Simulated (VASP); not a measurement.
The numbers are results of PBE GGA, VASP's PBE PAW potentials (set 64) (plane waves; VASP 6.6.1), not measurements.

A VASP calculation is set up with these files.

### POSCAR
```
NSi62
21.8741490
  0.5000000091   0.0000000000   0.0000000000
  0.0000000000   0.5000000091   0.0000000000
  0.0000000000   0.0000000000   0.5000000091
Si N
62 1
direct
  0.4988396507   0.9999103848   0.9998100775
  0.6304611042   0.1232144135   0.1228687145
  0.7524626740   0.2483347844   0.9959192809
  0.8771552847   0.3714098839   0.1222494909
  0.7523233078   0.9966682994   0.2486272458
  0.8775177368   0.1224085063   0.3719089745
  0.0005788332   0.9997256985   0.9997601949
  0.1290269883   0.1240174795   0.1238889016
  0.2531876714   0.2514064671   0.0004690007
  0.3814378780   0.3762371062   0.1298860377
  0.4997767202   0.5010818773   0.9997262914
  0.6254766132   0.6213758643   0.1281425042
  0.7484172876   0.7477410420   0.9995252181
  0.8767855789   0.8709274071   0.1232662080
  0.2536925235   0.0011771767   0.2512372123
  0.3827664721   0.1314342380   0.3756813126
  0.5118928575   0.2513161861   0.2488064523
  0.7462706986   0.4884835033   0.2468158496
  0.8679365192   0.6172887022   0.3740211212
  0.5003543785   0.0007920210   0.5004314231
  0.6261617855   0.1284822004   0.6215342306
  0.7481019206   0.2475591052   0.4898807464
  0.8691684086   0.3737930767   0.6188445800
  0.7484489008   0.9995372292   0.7474207657
  0.8771907672   0.1229106755   0.8706555713
  0.0008321979   0.5008165527   0.9992447651
  0.1297735569   0.6218406954   0.1310723668
  0.2485564649   0.7509565567   0.0042345024
  0.3782509743   0.8703023517   0.1308457263
  0.0023594100   0.2486556016   0.2486529197
  0.1264797202   0.3744276899   0.3742616523
  0.2601287427   0.5009829712   0.2620945142
  0.3895071354   0.6111794681   0.4046542883
  0.4993387639   0.7400181816   0.2614897074
  0.6254756400   0.8737276177   0.3741779518
  0.0009838372   0.9991496461   0.5004491166
  0.1299353696   0.1310485520   0.6214956511
  0.2602986042   0.2624135644   0.5007434503
  0.3893864934   0.4046920486   0.6114468585
  0.5958412011   0.6118678503   0.6119560623
  0.7378864335   0.7398468907   0.4999744669
  0.8692888590   0.8700320466   0.6212400590
  0.2486138232   0.0045172740   0.7506110578
  0.3783001350   0.1308507461   0.8701356787
  0.4995245872   0.2615293429   0.7400057739
  0.6255080649   0.3742925474   0.8736264683
  0.7381388398   0.5000552178   0.7399700210
  0.8692627467   0.6215206659   0.8700765030
  0.9984280431   0.7460342077   0.2515631999
  0.1273219038   0.8730253442   0.3750974113
  0.9981082401   0.4992150969   0.4992545510
  0.1221664691   0.6265482672   0.6259497360
  0.2502972483   0.7489528192   0.5018461402
  0.3727455637   0.8772374690   0.6260840838
  0.9992293117   0.2516318705   0.7464473492
  0.1273089407   0.3753763660   0.8730898062
  0.2499517374   0.5024902501   0.7485536578
  0.3725744256   0.6268052858   0.8764471084
  0.4963854998   0.7502001374   0.7495309538
  0.6246708535   0.8735047212   0.8734496977
  0.9950536968   0.7508014625   0.7505254125
  0.1249294248   0.8748594006   0.8746772229
  0.4688634796   0.5321338939   0.5323197021
```

INCAR:
```
SYSTEM=NSi62
PREC=Normal; ENCUT=400; LREAL=Auto
LASPH=.TRUE.; ISYM=0
EDIFF=1E-6; NELM=100; NELMIN=4
ALGO=Fast
ISMEAR=0; SIGMA=0.05
GGA=PE
ISPIN=2; MAGMOM=63*0.0476; NUPDOWN=3
LWAVE=.TRUE.; LCHARG=.FALSE.; LORBIT=11
LHYPERFINE=.TRUE.
```

### KPOINTS
```
kpoints
0
Gamma
 1 1 1
```

POTCAR, in this order: Si N (PBE.64 set). Program: vasp_gam. Read from the step before: WAVECAR.

At this cut-off the stress carries a Pulay error, which pulls relaxed volumes low.  NUPDOWN=3 holds the neutral cell in a high-spin state with a moment of 3 μB, which need not be the defect's ground state.  The supercell is sampled at Γ alone, which is coarse: total energies, pressure and levels can be off, energies of defects by several tenths of an eV.

What does the run give for the energy per atom (σ→0) and pressure?

```
Quantity                                Value
---------------------  ----------------------
energy per atom (σ→0)  -513.6 kJ/mol of atoms
pressure                            -1.25 GPa
```

OSZICAR:
```
       N       E                     dE             d eps       ncg     rms          rms(c)
DAV:   1    -0.335359814087E+03   -0.33536E+03   -0.28297E-05   792   0.125E-02    0.520E-03
RMM:   2    -0.335359813226E+03    0.86060E-06   -0.51487E-06   627   0.440E-03    0.235E-03
RMM:   3    -0.335359813234E+03   -0.84183E-08   -0.21566E-06   516   0.241E-03    0.155E-03
RMM:   4    -0.335359813271E+03   -0.36867E-07   -0.46681E-07   419   0.125E-03
   1 F= -.33535981E+03 E0= -.33535485E+03  d E =-.992081E-02  mag=     3.0000
```

The cell is a supercell with a defect, built from Si (diamond): N_Si-vac_Si.
